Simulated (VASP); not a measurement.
# KBeBr3 (perovskite type (invented)) (Pm-3m) in VASP: single point with LDA

Aim: the single point of KBeBr3 (perovskite type (invented)) with LDA.

Everything below comes from runs of VASP 6.6.1. Logs are shortened: lines on timing, memory, paths and dates and some standing lists are left out, and cuts for length are marked.

## 1. The cell of the first run

It takes space group Pm-3m (No. 221, cubic). The conventional cell has a = 4.820 Å, b = 4.820 Å, c = 4.820 Å, α = 90.00°, β = 90.00°, γ = 90.00°. K (site symmetry m-3m) has 12 Br at 3.41 Å and 8 Be at 4.17 Å within 4.5 Å. Within 3.2 Å of Be (site symmetry m-3m) lie 6 Br at 2.41 Å. Br (site symmetry 4/mmm) has 2 Be at 2.41 Å within 3.2 Å.

## 2. Single point, LDA

INCAR

```
PREC     = Accurate       # precision mode
ENCUT    = 520            # plane-wave cutoff, eV
EDIFF    = 1E-7           # SCF threshold, eV
ISMEAR   = 0              # smearing method
SIGMA    = 0.1            # smearing width, eV
LREAL    = F              # projectors in reciprocal space
LASPH    = T              # aspherical terms in the spheres
NELM     = 80             # most SCF steps
ALGO     = Normal         # electronic algorithm
ISIF     = 2              # what is computed and relaxed
LWAVE    = F              # write WAVECAR
LCHARG   = F              # write CHGCAR
GGA      = CA             # functional
NBANDS   = 24             # bands
```

KPOINTS

```
regular mesh
0
Gamma
  4 4 4
```

POSCAR

```
KBeBr3
1.0
    4.8200000000      0.0000000000      0.0000000000
    0.0000000000      4.8200000000      0.0000000000
    0.0000000000      0.0000000000      4.8200000000
K Be Br
1 1 3
Direct
    0.0000000000      0.0000000000      0.0000000000
    0.5000000000      0.5000000000      0.5000000000
    0.5000000000      0.5000000000      0.0000000000
    0.5000000000      0.0000000000      0.5000000000
    0.0000000000      0.5000000000      0.5000000000
```

Potentials or basis: VASP PAW LDA potentials, release 64 (K_sv, Be, Br).

The run is started by

```console
> cat potpaw_LDA.64/K_sv/POTCAR potpaw_LDA.64/Be/POTCAR potpaw_LDA.64/Br/POTCAR > POTCAR
> mpirun -np 1 vasp_std > vasp.out
```

OUTCAR:

```text
PREC = Accurate
   ENCUT = 520
   EDIFF = 1E-7
   ISMEAR = 0
   LREAL = F
   LASPH = T
   NELM = 80
   ISIF = 2
   GGA = CA

 ion  position               nearest neighbor table
   1  0.000  0.000  0.000-
   2  0.500  0.500  0.500-   3 2.41   4 2.41   5 2.41   3 2.41   4 2.41   5 2.41
   3  0.500  0.500  0.000-   2 2.41   2 2.41
   4  0.500  0.000  0.500-   2 2.41   2 2.41
   5  0.000  0.500  0.500-   2 2.41   2 2.41

  LATTYP: Found a simple cubic cell.
 ALAT       =     4.8200000000

  Lattice vectors:

 A1 = (   4.8200000000,   0.0000000000,   0.0000000000)
 A2 = (   0.0000000000,   4.8200000000,   0.0000000000)
 A3 = (   0.0000000000,   0.0000000000,   4.8200000000)

Analysis of symmetry for initial positions (statically):
=====================================================================
 Subroutine PRICEL returns:
 Original cell was already a primitive cell.

 Routine SETGRP: Setting up the symmetry group for a
 simple cubic supercell.

 Subroutine GETGRP returns: Found 48 space group operations
 (whereof 48 operations were pure point group operations)
 out of a pool of 48 trial point group operations.

The static configuration has the point symmetry O_h .

Analysis of symmetry for dynamics (positions and initial velocities):
=====================================================================
 Subroutine PRICEL returns:
 Original cell was already a primitive cell.

 Routine SETGRP: Setting up the symmetry group for a
 simple cubic supercell.

 Subroutine GETGRP returns: Found 48 space group operations
 (whereof 48 operations were pure point group operations)
 out of a pool of 48 trial point group operations.

The dynamic configuration has the point symmetry O_h .

 Subroutine INISYM returns: Found 48 space group operations
 (whereof 48 operations are pure point group operations),
 and found     1 'primitive' translations

----------------------------------------------------------------------------------------

                                     Primitive cell

  volume of cell :     111.9802

  direct lattice vectors                    reciprocal lattice vectors
     4.820000000  0.000000000  0.000000000     0.207468880  0.000000000  0.000000000
     0.000000000  4.820000000  0.000000000     0.000000000  0.207468880  0.000000000
     0.000000000  0.000000000  4.820000000     0.000000000  0.000000000  0.207468880

  length of vectors
     4.820000000  4.820000000  4.820000000     0.207468880  0.207468880  0.207468880

  position of ions in fractional coordinates (direct lattice)
     0.000000000  0.000000000  0.000000000
     0.500000000  0.500000000  0.500000000
     0.500000000  0.500000000  0.000000000
     0.500000000  0.000000000  0.500000000
     0.000000000  0.500000000  0.500000000

  ion indices of the primitive-cell ions
   primitive index   ion index
                 1           1
                 2           2
                 3           3
                 4           4
                 5           5

----------------------------------------------------------------------------------------

 KPOINTS: regular mesh

Automatic generation of k-mesh.
 Grid dimensions read from file:
 generate k-points for:    4    4    4

 Generating k-lattice:

  Cartesian coordinates                     Fractional coordinates (reciprocal lattice)
     0.051867220  0.000000000  0.000000000     0.250000000  0.000000000  0.000000000
     0.000000000  0.051867220  0.000000000     0.000000000  0.250000000  0.000000000
     0.000000000  0.000000000  0.051867220     0.000000000  0.000000000  0.250000000

  Length of vectors
     0.051867220  0.051867220  0.051867220

  Shift w.r.t. Gamma in fractional coordinates (k-lattice)
     0.000000000  0.000000000  0.000000000

 Subroutine IBZKPT returns following result:
 ===========================================

 Found     10 irreducible k-points:

 Following reciprocal coordinates:
            Coordinates               Weight
  0.000000  0.000000  0.000000      1.000000
  0.250000  0.000000  0.000000      6.000000
  0.500000  0.000000  0.000000      3.000000
  0.250000  0.250000  0.000000     12.000000
  0.500000  0.250000  0.000000     12.000000
  0.500000  0.500000  0.000000      3.000000
  0.250000  0.250000  0.250000      8.000000
  0.500000  0.250000  0.250000     12.000000
  0.500000  0.500000  0.250000      6.000000
  0.500000  0.500000  0.500000      1.000000
   k-points           NKPTS =     10   k-points in BZ     NKDIM =     10   number of bands    NBANDS=     24
   number of dos      NEDOS =    301   number of ions     NIONS =      5
   total plane-waves  NPLWV =  46656
   dimension x,y,z NGX =    36 NGY =   36 NGZ =   36
   dimension x,y,z NGXF=    72 NGYF=   72 NGZF=   72
   ions per type =               1   1   3
   NGX,Y,Z   is equivalent  to a cutoff of  12.42, 12.42, 12.42 a.u.
   NGXF,Y,Z  is equivalent  to a cutoff of  24.83, 24.83, 24.83 a.u.
 SYSTEM =  unknown system
   PREC   = accura    normal or accurate (medium, high low for compatibility)
   ISTART =      0    job   : 0-new  1-cont  2-samecut
   ICHARG =      2    charge: 1-file 2-atom 10-const
   ISPIN  =      1    spin polarized calculation?
   LNONCOLLINEAR =      F non collinear calculations
   LSORBIT =      F    spin-orbit coupling
   LASPH  =      T    aspherical Exc in radial PAW
   ENCUT  =  520.0 eV  38.22 Ry    6.18 a.u.   8.96  8.96  8.96*2*pi/ulx,y,z
   NELM   =     80;   NELMIN=  2; NELMDL= -5     # of ELM steps
   EDIFF  = 0.1E-06   stopping-criterion for ELM
   LREAL  =      F    real-space projection
   EDIFFG = 0.1E-05   stopping-criterion for IOM
   NSW    =      0    number of steps for IOM
   IBRION =     -1    ionic relax: 0-MD 1-quasi-New 2-CG
   NFREE  =      0    steps in history (QN), initial steepest desc. (CG)
   ISIF   =      2    stress and relaxation
   ISYM   =      2    0-nonsym 1-usesym 2-fastsym
   POTIM  = 0.5000    time-step for ionic-motion
   TEBEG  =    0.0;   TEEND  =   0.0 temperature during run
   PSTRESS=    0.0 pullay stress
   NELECT =      32.0000    total number of electrons
   NUPDOWN=      -1.0000    fix difference up-down
   EMIN   =  10.00;   EMAX   =-10.00  energy-range for DOS
   EFERMI =   0.00;   METHOD = LEGACY
   ISMEAR =     0;   SIGMA  =   0.10  broadening in eV -4-tet -1-fermi 0-gaus
   EFERMI_NEDOS =   21; number of points for ismear=-14 and -15
   IALGO  =     38    algorithm
   IMIX   =      4    mixing-type and parameters
     AMIX     =   0.40;   BMIX     =  1.00
     AMIX_MAG =   1.60;   BMIX_MAG =  1.00
  volume/ion in A,a.u.               =      22.40       151.14
  Fermi-wavevector in a.u.,A,eV,Ry     =   1.078312  2.037714 15.820267  1.162757
  Thomas-Fermi vector in A             =   2.214247
   LORBIT       =      0    0 simple, 1 ext, 2 COOP (PROOUT), +10 PAW based schemes
   GGA     = CA    functional components
   LHFCALC =     F    Hartree Fock is set to
   AEXX    =    0.0000 exact exchange contribution
   IVDW    =     0    specifies the selected vdW correction
   LEPSILON=     F    determine dielectric tensor
   LRPA    =     F    only Hartree local field effects (RPA)
 non-spin polarized calculation
 Gauss-broadening in eV      SIGMA  =   0.10
  energy-cutoff  :      520.00
  volume of cell :      111.98
 maximum number of plane-waves:      3031
 NGX is ok and might be reduce to    36
   NGX = 17   NGY = 17   NGZ = 17

 number of electron      31.9999988 magnetization

 Free energy of the ion-electron system (eV)
  ---------------------------------------------------
  ext. energy  EPLUGINS =         0.00000000
  ---------------------------------------------------
  free energy    TOTEN  =       -17.17782380 eV

  energy without entropy =      -17.17782380  energy(sigma->0) =      -17.17782380

 E-fermi :   2.4990     XC(G=0):  -9.5306

 val. band max:        1.9643329073   @ k =   0.5000   0.5000   0.5000
 cond. band min:       3.0518785820   @ k =   0.0000   0.0000   0.0000
 fundamental gap:      1.0875456747
 Fermi energy:         2.4989511678

 k-point     1 :       0.0000    0.0000    0.0000
  band No.  band energies     occupation
      1     -26.4232      2.00000
      2     -13.2474      2.00000
      3     -11.6529      2.00000
      4     -11.6529      2.00000
      5     -10.1907      2.00000
      6     -10.1907      2.00000
[... 16 lines left out ...]
     23       7.9158      0.00000
     24      11.7883      0.00000

 k-point     2 :       0.2500    0.0000    0.0000
  band No.  band energies     occupation
      1     -26.4223      2.00000
      2     -13.1068      2.00000
      3     -11.9275      2.00000
      4     -11.6424      2.00000
      5     -10.1843      2.00000
      6     -10.1843      2.00000
[... 16 lines left out ...]
     23       8.9535      0.00000
     24       9.9155      0.00000

 k-point     3 :       0.5000    0.0000    0.0000
  band No.  band energies     occupation
      1     -26.4215      2.00000
      2     -12.8786      2.00000
      3     -12.2707      2.00000
      4     -11.6318      2.00000
      5     -10.1778      2.00000
      6     -10.1778      2.00000
[... 16 lines left out ...]
     23       9.5094      0.00000
     24      11.1871      0.00000

 k-point     4 :       0.2500    0.2500    0.0000
  band No.  band energies     occupation
      1     -26.4215      2.00000
      2     -12.9625      2.00000
      3     -12.0066      2.00000
      4     -11.7871      2.00000
      5     -10.1784      2.00000
      6     -10.1448      2.00000
[... 16 lines left out ...]
     23       9.3967      0.00000
     24       9.9572      0.00000

 k-point     5 :       0.5000    0.2500    0.0000
  band No.  band energies     occupation
      1     -26.4207      2.00000
      2     -12.7123      2.00000
      3     -12.2861      2.00000
      4     -11.8276      2.00000
      5     -10.1726      2.00000
      6     -10.1508      2.00000
[... 16 lines left out ...]
     23       9.9024      0.00000
     24      10.2593      0.00000

 k-point     6 :       0.5000    0.5000    0.0000
  band No.  band energies     occupation
      1     -26.4198      2.00000
      2     -12.3013      2.00000
      3     -12.3013      2.00000
      4     -12.2711      2.00000
      5     -10.1673      2.00000
      6     -10.1231      2.00000
[... 16 lines left out ...]
     23      10.6867      0.00000
     24      10.8292      0.00000

 k-point     7 :       0.2500    0.2500    0.2500
  band No.  band energies     occupation
      1     -26.4207      2.00000
      2     -12.8261      2.00000
      3     -11.9748      2.00000
      4     -11.9748      2.00000
      5     -10.1742      2.00000
      6     -10.1742      2.00000
[... 16 lines left out ...]
     23       9.0696      0.00000
     24      10.6012      0.00000

 k-point     8 :       0.5000    0.2500    0.2500
  band No.  band energies     occupation
      1     -26.4199      2.00000
      2     -12.5769      2.00000
      3     -12.2720      2.00000
      4     -11.9417      2.00000
      5     -10.2050      2.00000
      6     -10.1452      2.00000
[... 16 lines left out ...]
     23       9.8322      0.00000
     24      10.1915      0.00000

 k-point     9 :       0.5000    0.5000    0.2500
  band No.  band energies     occupation
      1     -26.4191      2.00000
      2     -12.2581      2.00000
      3     -12.2581      2.00000
      4     -12.2422      2.00000
      5     -10.2002      2.00000
      6     -10.1766      2.00000
[... 16 lines left out ...]
     23       9.5964      0.00000
     24      10.2832      0.00000

 k-point    10 :       0.5000    0.5000    0.5000
  band No.  band energies     occupation
      1     -26.4184      2.00000
      2     -12.2124      2.00000
      3     -12.2124      2.00000
      4     -12.2124      2.00000
      5     -10.2326      2.00000
      6     -10.2326      2.00000
[... 16 lines left out ...]
     23       9.2135      0.00000
     24      10.7678      0.00000

------------------------ aborting loop because EDIFF is reached ----------------------------------------

  FORCE on cell =-STRESS in cart. coord.  units (eV):
  Direction    XX          YY          ZZ          XY          YZ          ZX
  --------------------------------------------------------------------------------------
  -------------------------------------------------------------------------------------
  Total        0.8331684      0.8331684      0.8331684     -0.0000000     -0.0000000     -0.0000000
  in kB       11.9207133     11.9207133     11.9207133     -0.0000000     -0.0000000     -0.0000000
  external PRESSURE =      11.9207133 kB  Pullay stress =       0.0000000 kB

 VOLUME and BASIS-vectors are now :
 -----------------------------------------------------------------------------
  energy-cutoff  :      520.00
  volume of cell :      111.98
      direct lattice vectors                 reciprocal lattice vectors
     4.820000000  0.000000000  0.000000000     0.207468880  0.000000000  0.000000000
     0.000000000  4.820000000  0.000000000     0.000000000  0.207468880  0.000000000
     0.000000000  0.000000000  4.820000000     0.000000000  0.000000000  0.207468880

 POSITION                                       TOTAL-FORCE (eV/Angst)
 -----------------------------------------------------------------------------------
      0.00000      0.00000      0.00000         0.000000      0.000000      0.000000
      2.41000      2.41000      2.41000         0.000000      0.000000      0.000000
      2.41000      2.41000      0.00000         0.000000      0.000000      0.000000
      2.41000      0.00000      2.41000         0.000000      0.000000      0.000000
      0.00000      2.41000      2.41000         0.000000      0.000000      0.000000
 -----------------------------------------------------------------------------------
    total drift:                                0.000000      0.000000      0.000000

  FREE ENERGIE OF THE ION-ELECTRON SYSTEM (eV)
  ---------------------------------------------------
  free  energy   TOTEN  =       -17.1778238028 eV

  energy  without entropy=      -17.1778238028  energy(sigma->0) =      -17.17782380
```

Run time: 13 s. Hardware: 1 thread of AMD EPYC 9R45 (Zen 5), shared host; peak memory 0.15 GiB.

Results:

```
Free energy            : -17.1778 eV
Pressure               : 1.2 GPa
Band gap on the k mesh : 1.09 eV (least direct gap 1.84 eV)
```

Levels at points of the mesh, in eV from the valence-band top:
```tsv
k point	band 14	band 15	band 16	band 17	band 18	band 19
(0.00, 0.00, 0.00)	-0.76	-0.76	-0.76	1.09	4.39	5.26
(0.50, 0.00, 0.00)	-1.84	-1.07	-1.07	4.26	4.58	6.38
(0.50, 0.50, 0.00)	-2.10	-1.10	-0.05	4.42	4.42	6.19
(0.50, 0.50, 0.50)	0.00	0.00	0.00	3.78	3.78	3.78
```

A k mesh can miss the band edges.
